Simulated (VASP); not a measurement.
VASP runs on CaF2 (fluorite) share one base input (LDA (Ceperley-Alder, Perdew-Zunger), plane waves, VASP's LDA PAW potentials (set 64)) and change the settings named in each case.

### KPOINTS
```
kpoints
0
Gamma
6 6 6
0 0 0
```

### INCAR
```
ALGO = Normal
EDIFF = 1E-7
ENCUT = 700
ISIF = 2
ISMEAR = 0
LASPH = .TRUE.
LCHARG = .FALSE.
LREAL = .FALSE.
LWAVE = .FALSE.
NELM = 100
PREC = Accurate
SIGMA = 0.05
SYSTEM = CaF2
```

**POSCAR**
```
CaF2
3.8608030
  0.0000000000   0.7071067858   0.7071067858
  0.7071067858   0.0000000000   0.7071067858
  0.7071067858   0.7071067858   0.0000000000
Ca F
1 2
Cart
  0.0000000000   0.0000000000   0.0000000000
  0.3535533929   0.3535533929   0.3535533929
  1.0606601787   1.0606601787   1.0606601787
```

POTCAR, in this order: Ca_sv F (LDA.64 set). Program: vasp_std.

```json
[
 {"change": "base run", "P (GPa)": "-6.17", "electronic steps": "14"},
 {"change": "LOPTICS = .TRUE., NBANDS = 13, NEDOS = 601", "P (GPa)": "-6.16", "electronic steps": "13"},
 {"change": "LOPTICS = .TRUE., NBANDS = 14, NEDOS = 601", "P (GPa)": "-6.16", "electronic steps": "13"},
 {"change": "LOPTICS = .TRUE., NBANDS = 16, NEDOS = 601", "P (GPa)": "-6.17", "electronic steps": "14"},
 {"change": "LOPTICS = .TRUE., NBANDS = 20, NEDOS = 601", "P (GPa)": "-6.16", "electronic steps": "14"},
 {"change": "LOPTICS = .TRUE., NBANDS = 28, NEDOS = 601", "P (GPa)": "-6.15", "electronic steps": "13"},
 {"change": "LOPTICS = .TRUE., NBANDS = 44, NEDOS = 601", "P (GPa)": "-6.15", "electronic steps": "13"},
 {"change": "LOPTICS = .TRUE., NBANDS = 76, NEDOS = 601", "P (GPa)": "-6.17", "electronic steps": "13"},
 {"change": "LOPTICS = .TRUE., NBANDS = 140, NEDOS = 601", "P (GPa)": "-6.17", "electronic steps": "13"}
]
```

The compound is CaF2 in the fluorite structure. The cell was not relaxed at this level. Added empty bands and LOPTICS leave the ground state of this insulator as it is, so the differences in the last digit of the pressure are numerical scatter, not an effect of NBANDS.
